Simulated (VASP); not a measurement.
All values below come from optB88-vdW, VASP's PBE PAW potentials (set 64) (plane waves; VASP).

Input for VASP

### INCAR
```
AGGAC = 0.0
ALGO = Normal
EDIFF = 1E-7
ENCUT = 520
GGA = BO
ICHARG = 11
ISMEAR = 0
LASPH = T
LCHARG = F
LORBIT = 11
LREAL = F
LUSE_VDW = T
LWAVE = F
NELM = 100
PARAM1 = 0.1833333333
PARAM2 = 0.22
PREC = Accurate
SIGMA = 0.05
SYSTEM = K2S
```

File POSCAR:
```
K2S
1
    0.0000000000     3.6851217586     3.6851217586
    3.6851217586     0.0000000000     3.6851217586
    3.6851217586     3.6851217586     0.0000000000
K S
2 1
Direct
  0.2500000000   0.2500000000   0.2500000000
  0.7500000000   0.7500000000   0.7500000000
  0.0000000000   0.0000000000   0.0000000000
```

KPOINTS:
```
k-points along high-symmetry lines
15
Line-mode
Reciprocal
  0.000000   0.000000   0.000000 ! GAMMA
  0.500000   0.000000   0.500000 ! X

  0.500000   0.000000   0.500000 ! X
  0.625000   0.250000   0.625000 ! U

  0.375000   0.375000   0.750000 ! K
  0.000000   0.000000   0.000000 ! GAMMA

  0.000000   0.000000   0.000000 ! GAMMA
  0.500000   0.500000   0.500000 ! L

  0.500000   0.500000   0.500000 ! L
  0.500000   0.250000   0.750000 ! W

  0.500000   0.250000   0.750000 ! W
  0.500000   0.000000   0.500000 ! X
```

POTCAR, in this order: K_sv S (PBE.64 set). Program: vasp_std. Read from the step before: CHGCAR.

Output of the run:

**OSZICAR**
```
       N       E                     dE             d eps       ncg     rms          rms(c)
DAV:   1     0.157039780113E+03    0.15704E+03   -0.11260E+04  2880   0.130E+03
DAV:   2     0.101866411886E+02   -0.14685E+03   -0.14524E+03  2960   0.343E+02
DAV:   3    -0.326958307856E+01   -0.13456E+02   -0.13334E+02  5456   0.786E+01
DAV:   4    -0.367363111436E+01   -0.40405E+00   -0.40394E+00  4040   0.124E+01
DAV:   5    -0.369166280420E+01   -0.18032E-01   -0.18031E-01  4864   0.164E+00
DAV:   6    -0.369180462575E+01   -0.14182E-03   -0.14182E-03  4104   0.188E-01
DAV:   7    -0.369180841707E+01   -0.37913E-05   -0.37913E-05  4968   0.223E-02
DAV:   8    -0.369180851340E+01   -0.96334E-07   -0.96348E-07  4432   0.390E-03
   1 F= -.36918085E+01 E0= -.36918085E+01  d E =-.583821E-12
```

OUTCAR:
```
 val. band max:       -0.4584144244   @ k =   0.5000   0.0000   0.5000

 cond. band min:       1.8019440396   @ k =   0.0000   0.0000   0.0000



 k-point     1 :       0.0000    0.0000    0.0000
  band No.  band energies     occupation
      1     -29.6419      2.00000
      2     -29.5544      2.00000
      3     -13.2889      2.00000
      4     -13.2889      2.00000
      5     -13.2889      2.00000
      6     -13.0421      2.00000
      7     -13.0421      2.00000
      8     -13.0421      2.00000
      9     -10.0916      2.00000
     10      -0.6711      2.00000
     11      -0.6711      2.00000
     12      -0.6711      2.00000
     13       1.8019      0.00000
     14       4.9607      0.00000
     15       4.9607      0.00000
     16       6.8983      0.00000

 k-point     2 :       0.0357    0.0000    0.0357
  band No.  band energies     occupation
      1     -29.6415      2.00000
      2     -29.5548      2.00000
      3     -13.2897      2.00000
      4     -13.2897      2.00000
      5     -13.2851      2.00000
      6     -13.0485      2.00000
      7     -13.0416      2.00000
      8     -13.0416      2.00000
      9     -10.0878      2.00000
     10      -0.6873      2.00000
     11      -0.6682      2.00000
     12      -0.6682      2.00000
     13       1.8419      0.00000
     14       4.9523      0.00000
     15       4.9709      0.00000
     16       6.8936      0.00000

 k-point     3 :       0.0714    0.0000    0.0714
  band No.  band energies     occupation
      1     -29.6404      2.00000
      2     -29.5558      2.00000
      3     -13.2922      2.00000
      4     -13.2922      2.00000
      5     -13.2737      2.00000
      6     -13.0673      2.00000
      7     -13.0402      2.00000
      8     -13.0402      2.00000
      9     -10.0767      2.00000
     10      -0.7324      2.00000
     11      -0.6599      2.00000
     12      -0.6599      2.00000
     13       1.9571      0.00000
     14       4.9231      0.00000
...
```

The density is held fixed in this step, so its total energy and stress have no physical meaning.

The compound is K2S in the antifluorite structure. It was relaxed first.
